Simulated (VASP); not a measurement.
These are LDA (Ceperley-Alder, Perdew-Zunger), VASP's LDA PAW potentials (set 64) (plane waves; VASP) values and carry that method's errors.

The input files of a VASP run:

**INCAR**
```
# general
SYSTEM  = CeB6
PREC    = Accurate
ENCUT   = 520
LREAL   = .FALSE.   # projection in real space or not
LASPH   = .TRUE.   # aspherical one-centre terms

# electronic loop
EDIFF   = 1E-7   # SCF stop (eV)
NELM    = 100
ALGO    = Normal
LMAXMIX = 6

# smearing
ISMEAR  = -5   # tetrahedra, Bloechl

# spin
ISPIN   = 2   # spin-polarised

# ions
ISIF    = 2   # forces and stress, cell fixed

# output
LWAVE   = .FALSE.
LCHARG  = .TRUE.
LORBIT  = 11   # lm-projected
NEDOS   = 601   # DOS grid

# other
LEFG    = .TRUE.
```

**POSCAR**
```
CeB6
1
    4.0591154793     0.0000000000     0.0000000000
    0.0000000000     4.0591154793     0.0000000000
   -0.0000000000     0.0000000000     4.0591154793
Ce B
1 6
Direct
  0.5000000000   0.5000000000   0.5000000000
  0.0000000000   0.0000000000   0.6985558919
  0.0000000000   0.0000000000   0.3014441081
  0.6985558919   0.0000000000   0.0000000000
  0.3014441081   0.0000000000   0.0000000000
  0.0000000000   0.6985558919   0.0000000000
  0.0000000000   0.3014441081   0.0000000000
```

File KPOINTS:
```
Automatic mesh
0
Gamma
9 9 9
0 0 0
```

POTCAR, in this order: Ce B (LDA.64 set). Program: vasp_std. The INCAR's line for the spin-polarised start is left out here.

Output of the run:

OSZICAR:
```
       N       E                     dE             d eps       ncg     rms          rms(c)
DAV:   1     0.208821727746E+03    0.20882E+03   -0.12885E+04  2660   0.165E+03
DAV:   2    -0.315571285307E+02   -0.24038E+03   -0.22620E+03  3618   0.303E+02
DAV:   3    -0.612515676842E+02   -0.29694E+02   -0.29038E+02  3117   0.134E+02
DAV:   4    -0.625990792544E+02   -0.13475E+01   -0.13248E+01  4854   0.234E+01
DAV:   5    -0.626341294177E+02   -0.35050E-01   -0.33994E-01  3736   0.324E+00    0.368E+02
DAV:   6    -0.615025743661E+02    0.11316E+01   -0.12003E+02  3297   0.420E+01    0.102E+02
DAV:   7    -0.970001572889E+02   -0.35498E+02   -0.13391E+03  3575   0.382E+02    0.704E+02
DAV:   8    -0.700775599876E+02    0.26923E+02   -0.42138E+02  3497   0.122E+02    0.286E+03
DAV:   9    -0.544928484127E+02    0.15585E+02   -0.25712E+02  3719   0.113E+02    0.313E+02
DAV:  10    -0.578137180175E+02   -0.33209E+01   -0.29843E+01  3939   0.308E+01    0.187E+02
DAV:  11    -0.595446619010E+02   -0.17309E+01   -0.42675E+00  4534   0.856E+00    0.267E+02
DAV:  12    -0.624680976260E+02   -0.29234E+01   -0.58610E+00  4058   0.896E+00    0.223E+02
DAV:  13    -0.575245197921E+02    0.49436E+01   -0.14829E+01  3834   0.216E+01    0.741E+01
DAV:  14    -0.610245608035E+02   -0.35000E+01   -0.83055E+00  4009   0.117E+01    0.897E+01
DAV:  15    -0.636981622559E+02   -0.26736E+01   -0.17571E+00  4028   0.597E+00    0.132E+02
DAV:  16    -0.636678798319E+02    0.30282E-01   -0.12936E-01  3851   0.234E+00    0.112E+02
DAV:  17    -0.635550060419E+02    0.11287E+00   -0.39697E+00  4001   0.985E+00    0.501E+02
DAV:  18    -0.872636642271E+02   -0.23709E+02   -0.38466E+01  3386   0.397E+01    0.124E+03
DAV:  19    -0.849038815541E+02    0.23598E+01   -0.85808E-01  4343   0.631E+00    0.118E+03
DAV:  20    -0.565111913796E+02    0.28393E+02   -0.48740E+01  4569   0.519E+01    0.780E+02
DAV:  21    -0.738453376132E+02   -0.17334E+02   -0.65565E+01  3873   0.324E+01    0.858E+02
DAV:  22    -0.610265312462E+02    0.12819E+02   -0.15986E+01  4026   0.280E+01    0.618E+02
DAV:  23    -0.551443626383E+02    0.58822E+01   -0.61372E+01  4444   0.390E+01    0.585E+02
DAV:  24    -0.551513080661E+02   -0.69454E-02   -0.31733E+00  4517   0.116E+01    0.506E+02
DAV:  25    -0.569864984476E+02   -0.18352E+01   -0.12944E+01  3962   0.217E+01    0.377E+02
DAV:  26    -0.584778644795E+02   -0.14914E+01   -0.13960E+00  4791   0.885E+00    0.251E+02
DAV:  27    -0.611695228394E+02   -0.26917E+01   -0.12245E+00  3658   0.912E+00    0.201E+02
DAV:  28    -0.642775686034E+02   -0.31080E+01   -0.95544E-01  3616   0.878E+00    0.146E+02
DAV:  29    -0.653266249088E+02   -0.10491E+01   -0.26674E-01  4893   0.300E+00    0.115E+02
DAV:  30    -0.644225893471E+02    0.90404E+00   -0.70177E-02  3603   0.218E+00    0.104E+02
DAV:  31    -0.617535330987E+02    0.26691E+01   -0.66577E-01  3511   0.647E+00    0.971E+01
DAV:  32    -0.599828703012E+02    0.17707E+01   -0.44352E-01  3889   0.532E+00    0.825E+01
DAV:  33    -0.594097030303E+02    0.57317E+00   -0.13168E-01  4527   0.220E+00    0.755E+01
DAV:  34    -0.589675959702E+02    0.44211E+00   -0.41742E-02  3891   0.164E+00    0.732E+01
DAV:  35    -0.586036843283E+02    0.36391E+00   -0.31948E-02  3940   0.139E+00    0.704E+01
DAV:  36    -0.580008590568E+02    0.60283E+00   -0.92267E-02  3638   0.235E+00    0.636E+01
DAV:  37    -0.575104663201E+02    0.49039E+00   -0.94548E-02  4612   0.215E+00    0.569E+01
DAV:  38    -0.573345473589E+02    0.17592E+00   -0.17795E-02  3876   0.905E-01    0.523E+01
DAV:  39    -0.568517967175E+02    0.48275E+00   -0.11642E-01  3649   0.233E+00    0.438E+01
DAV:  40    -0.564684007563E+02    0.38340E+00   -0.91920E-02  4400   0.178E+00    0.415E+01
DAV:  41    -0.559520516263E+02    0.51635E+00   -0.16766E-01  3724   0.219E+00    0.285E+01
DAV:  42    -0.560457531639E+02   -0.93702E-01   -0.29001E-02  4249   0.112E+00    0.305E+01
DAV:  43    -0.560706866889E+02   -0.24934E-01   -0.11810E-03  3739   0.218E-01    0.306E+01
DAV:  44    -0.553266456232E+02    0.74404E+00   -0.24369E+00  3545   0.911E+00    0.628E+01
DAV:  45    -0.556694688403E+02   -0.34282E+00   -0.64190E-01  4347   0.474E+00    0.184E+01
DAV:  46    -0.556610764904E+02    0.83923E-02   -0.27708E-02  4339   0.108E+00    0.189E+01
DAV:  47    -0.555317036873E+02    0.12937E+00   -0.65035E-02  4015   0.140E+00    0.190E+01
DAV:  48    -0.552866099872E+02    0.24509E+00   -0.45981E-01  3594   0.358E+00    0.315E+01
DAV:  49    -0.553090983556E+02   -0.22488E-01   -0.18904E-02  4748   0.815E-01    0.111E+01
DAV:  50    -0.552259964934E+02    0.83102E-01   -0.12778E-01  3662   0.188E+00    0.207E+01
DAV:  51    -0.552478206599E+02   -0.21824E-01   -0.14828E-02  4333   0.703E-01    0.943E+00
DAV:  52    -0.552273785857E+02    0.20442E-01   -0.12879E-02  4010   0.613E-01    0.975E+00
DAV:  53    -0.552212649077E+02    0.61137E-02   -0.26257E-03  4772   0.256E-01    0.480E+00
DAV:  54    -0.552043554350E+02    0.16909E-01   -0.15931E-02  3700   0.641E-01    0.584E+00
DAV:  55    -0.552003040211E+02    0.40514E-02   -0.15637E-03  5194   0.200E-01    0.591E+00
DAV:  56    -0.551705056330E+02    0.29798E-01   -0.32951E-01  3521   0.294E+00    0.244E+01
DAV:  57    -0.551770997793E+02   -0.65941E-02   -0.10612E-01  3710   0.184E+00    0.269E+00
DAV:  58    -0.551724237738E+02    0.46760E-02   -0.12059E-02  4087   0.603E-01    0.353E+00
DAV:  59    -0.551727958770E+02   -0.37210E-03   -0.41400E-04  4456   0.107E-01    0.113E+00
DAV:  60    -0.551719862528E+02    0.80962E-03   -0.13041E-03  3949   0.182E-01    0.101E+00
DAV:  61    -0.551721256320E+02   -0.13938E-03   -0.15980E-03  4256   0.179E-01    0.296E+00
DAV:  62    -0.551723521664E+02   -0.22653E-03   -0.35828E-04  4815   0.868E-02    0.234E+00
DAV:  63    -0.551730658894E+02   -0.71372E-03   -0.16618E-03  3846   0.212E-01    0.287E+00
DAV:  64    -0.551732240378E+02   -0.15815E-03   -0.46213E-03  3742   0.340E-01    0.120E+00
DAV:  65    -0.551740013983E+02   -0.77736E-03   -0.72804E-03  3751   0.464E-01    0.190E+00
DAV:  66    -0.551739241787E+02    0.77220E-04   -0.83240E-03  3672   0.484E-01    0.276E+00
DAV:  67    -0.551742807598E+02   -0.35658E-03   -0.53843E-04  4414   0.130E-01    0.285E+00
DAV:  68    -0.551740176562E+02    0.26310E-03   -0.17955E-04  4333   0.728E-02    0.202E+00
DAV:  69    -0.551738507189E+02    0.16694E-03   -0.14634E-04  4020   0.544E-02    0.133E+00
DAV:  70    -0.551738686857E+02   -0.17967E-04   -0.48740E-05  4170   0.396E-02    0.175E+00
DAV:  71    -0.551737574957E+02    0.11119E-03   -0.81324E-05  3851   0.430E-02    0.112E+00
DAV:  72    -0.551737402858E+02    0.17210E-04   -0.72650E-05  4428   0.441E-02    0.697E-01
DAV:  73    -0.551737660336E+02   -0.25748E-04   -0.15945E-05  4189   0.212E-02    0.870E-01
DAV:  74    -0.551739356595E+02   -0.16963E-03   -0.59236E-04  3716   0.129E-01    0.497E-01
DAV:  75    -0.551740001360E+02   -0.64477E-04   -0.55643E-05  4401   0.399E-02    0.105E-01
DAV:  76    -0.551740649003E+02   -0.64764E-04   -0.32260E-05  4076   0.316E-02    0.620E-02
DAV:  77    -0.551741074454E+02   -0.42545E-04   -0.22267E-05  4711   0.229E-02    0.171E-02
DAV:  78    -0.551741039680E+02    0.34775E-05   -0.21875E-06  4031   0.902E-03    0.831E-02
DAV:  79    -0.551741043421E+02   -0.37415E-06   -0.24360E-07  3141   0.298E-03    0.501E-02
DAV:  80    -0.551741086486E+02   -0.43065E-05   -0.29298E-07  2590   0.277E-03    0.427E-02
DAV:  81    -0.551741087497E+02   -0.10107E-06   -0.31088E-07  3149   0.310E-03    0.842E-03
DAV:  82    -0.551741079372E+02    0.81241E-06   -0.12668E-08  1747   0.121E-03    0.147E-02
DAV:  83    -0.551741077543E+02    0.18290E-06   -0.67832E-09  1696   0.569E-04    0.848E-03
DAV:  84    -0.551741072546E+02    0.49969E-06   -0.16098E-08  1828   0.749E-04    0.784E-03
DAV:  85    -0.551741074781E+02   -0.22343E-06   -0.30414E-09  1672   0.432E-04    0.333E-03
DAV:  86    -0.551741074094E+02    0.68671E-07   -0.21558E-09  1654   0.313E-04
   1 F= -.55174107E+02 E0= -.55174107E+02  d E =0.000000E+00  mag=    -0.5051
```

OUTCAR:
```
------------------------ aborting loop because EDIFF is reached ----------------------------------------
  FORCE on cell =-STRESS in cart. coord.  units (eV):
  Direction    XX          YY          ZZ          XY          YZ          ZX
  --------------------------------------------------------------------------------------
  Total       -0.0359664     -0.0359664     -0.0359664      0.0000000     -0.0000000      0.0000000
  in kB       -0.8616162     -0.8616162     -0.8616162      0.0000000     -0.0000000      0.0000000
  external PRESSURE =      -0.8616162 kB  Pullay stress =       0.0000000 kB
  volume of cell :       66.88
      direct lattice vectors                 reciprocal lattice vectors
     4.059115479  0.000000000  0.000000000     0.246359091  0.000000000  0.000000000
     0.000000000  4.059115479  0.000000000     0.000000000  0.246359091  0.000000000
     0.000000000  0.000000000  4.059115479     0.000000000  0.000000000  0.246359091
  FREE ENERGIE OF THE ION-ELECTRON SYSTEM (eV)
  ---------------------------------------------------
  free  energy   TOTEN  =       -55.1741074094 eV

  energy  without entropy=      -55.1741074094  energy(sigma->0) =      -55.17410741

 total charge

# of ion       s       p       d       f       tot
--------------------------------------------------
    1        2.013   5.714   0.709   1.193   9.629
    2        0.707   1.435   0.000   0.000   2.142
    3        0.707   1.435   0.000   0.000   2.142
    4        0.707   1.435   0.000   0.000   2.142
    5        0.707   1.435   0.000   0.000   2.142
    6        0.707   1.435   0.000   0.000   2.142
    7        0.707   1.435   0.000   0.000   2.142
--------------------------------------------------
tot          6.255  14.323   0.709   1.193  22.480

 magnetization (x)

# of ion       s       p       d       f       tot
--------------------------------------------------
    1        0.001  -0.000  -0.013  -0.428  -0.441
    2        0.000  -0.001   0.000   0.000  -0.001
    3        0.000  -0.001   0.000   0.000  -0.001
    4        0.000  -0.001   0.000   0.000  -0.001
    5        0.000  -0.001   0.000   0.000  -0.001
    6        0.000  -0.001   0.000   0.000  -0.001
    7        0.000  -0.001   0.000   0.000  -0.001
--------------------------------------------------
tot          0.003  -0.007  -0.013  -0.428  -0.446

 Electric field gradients after diagonalization (V/A^2)
 (convention: |V_zz| > |V_xx| > |V_yy|)
----------------------------------------------------------------------
 ion       V_xx      V_yy      V_zz     asymmetry (V_yy - V_xx)/ V_zz
----------------------------------------------------------------------
   1      -0.000    -0.000    -0.000      -0.176
   2       6.972     6.972   -13.945       0.000
   3       6.972     6.972   -13.945       0.000
   4       6.972     6.972   -13.945       0.000
   5       6.972     6.972   -13.945       0.000
   6       6.972     6.972   -13.945       0.000
   7       6.972     6.972   -13.945       0.000
```
(Selected blocks of OUTCAR.)

The run has a spin-polarised start with a small negative moment on Ce, and the sign of the final moment has no meaning of its own. With one Ce per cell, only ferromagnetic order can form, whereas real CeB6 orders antiferromagnetically at low temperature. The run has no Hubbard U and no spin–orbit coupling, so the Ce 4f moment isn't that of the real, localised 4f shell. For a metal the tetrahedron method with Blöchl corrections gives inexact stress and forces.

The structure comes from a computed database's CeB6 entry (Pm-3m); how it stands against other phases isn't given here. It was relaxed first.
